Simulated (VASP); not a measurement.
Here is the system:

```
SrCl2
1.0
    4.94651     0.00000     0.00000
    0.00000     6.99542     0.00000
    0.00000     0.00000    24.92617
Sr Cl
4 8
Direct
  0.00000   0.00000   0.35814
  0.50000   0.50000   0.44934
  0.00000   0.00000   0.55066
  0.50000   0.50000   0.64186
  0.50000   0.24315   0.34878
  0.00000   0.24841   0.44985
  0.00000   0.75159   0.44985
  0.50000   0.75685   0.34878
  0.50000   0.25159   0.55015
  0.00000   0.25685   0.65122
  0.00000   0.74315   0.65122
  0.50000   0.74841   0.55015
```

Level of theory: r2SCAN meta-GGA, VASP's PBE PAW potentials (set 64) (plane waves; VASP 6.6.1). Numerical set-up: PREC = Normal, EDIFF = 1E-5, 400 eV cut-off, 4×3×1 Γ-centred mesh, Gaussian smearing of 0.050 eV, potentials Sr_sv Cl.

Question: The ions are relaxed. Predict the relaxed structure.

Answer: 
```
SrCl2
1.0
    4.94651     0.00000     0.00000
    0.00000     6.99542     0.00000
    0.00000     0.00000    24.92617
Sr Cl
4 8
Direct
  0.00000   0.00000   0.36193
  0.50000   0.50000   0.44242
  0.00000   0.00000   0.55758
  0.50000   0.50000   0.63807
  0.50000   0.24251   0.34761
  0.00000   0.25252   0.45280
  0.00000   0.74748   0.45280
  0.50000   0.75749   0.34761
  0.50000   0.24748   0.54720
  0.00000   0.25749   0.65239
  0.00000   0.74251   0.65239
  0.50000   0.75252   0.54720
```

The cell is a thin slab with vacuum, built from SrCl2 (fluorite): (110) face. The starting atoms are already displaced from their bulk-cut positions, and the lattice vectors are held fixed. One of the 5 ionic steps did not reach electronic self-consistency, so the relaxed positions are less certain than the printed digits suggest.
